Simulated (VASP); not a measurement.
Set up this calculation in VASP 6.6.1, as the native input.

| Quantity | Value |
| --- | --- |
| Task | single point |
| Functional | PBE |
| Dispersion | D3(BJ) |
| Potentials or basis | VASP PAW PBE potentials, release 64 (Y_sv, Cl) |
| Cutoff | 520 eV |
| k mesh | 6 × 6 × 1 |
| Occupations | gaussian, width 0.02 eV |
| Spin | no spin polarisation |
| Dipole correction | yes |
| Further INCAR settings | ALGO = Fast; EDIFF = 1e-07; NBANDS = 42 |

The structure of YCl3 lies in POSCAR:

```
YCl3
1.0
    6.8596176855      0.0000000000      0.0000000000
   -3.4298088428      5.9406031759      0.0000000000
    0.0000000000      0.0000000000     32.0000000000
Y Cl
2 6
Direct
    0.3333333333      0.6666666667      0.5000000000
    0.6666666667      0.3333333333      0.5000000000
    0.3638048377      0.0000000000      0.5464346889
    0.0000000000      0.3638048377      0.5464346889
    0.6361951623      0.6361951623      0.5464346889
    0.6361951623      0.0000000000      0.4535653111
    0.0000000000      0.6361951623      0.4535653111
    0.3638048377      0.3638048377      0.4535653111
```

The cell was built by a generator and needn't be a form met in nature.

These files were run (other wordings do the same):

INCAR

```
PREC     = Accurate       # precision mode
ENCUT    = 520            # plane-wave cutoff, eV
EDIFF    = 1E-7           # SCF threshold, eV
ISMEAR   = 0              # smearing method
SIGMA    = 0.02           # smearing width, eV
LREAL    = False          # projectors in reciprocal space
LASPH    = True           # aspherical terms in the spheres
NELM     = 60             # most SCF steps
ALGO     = Fast           # electronic algorithm
ISIF     = 2              # what is computed and relaxed
LWAVE    = False          # write WAVECAR
LCHARG   = False          # write CHGCAR
LDIPOL   = True         
IDIPOL   = 3            
DIPOL    = 0.5 0.5 0.500
GGA      = PE             # functional
IVDW     = 12             # dispersion correction
NBANDS   = 42             # bands
```

KPOINTS

```
Automatic mesh
0
Gamma
  6 6 1
```

Potentials or basis: VASP PAW PBE potentials, release 64 (Y_sv, Cl).

Command:

```bash
$ cat potpaw_PBE.64/Y_sv/POTCAR potpaw_PBE.64/Cl/POTCAR > POTCAR
$ mpirun -np 1 vasp_std > vasp.out
```

Results of the run:

| Item | Value |
| --- | --- |
| Largest force | 0.005 eV/Å |
| Band gap on the k mesh | 5.02 eV, direct |
| Dispersion energy per atom | -0.131 eV |

Wall time 14 min on 1 thread of Intel(R) Xeon(R) 6975P-C (Granite Rapids), on a shared host, peak memory 1.5 GiB.
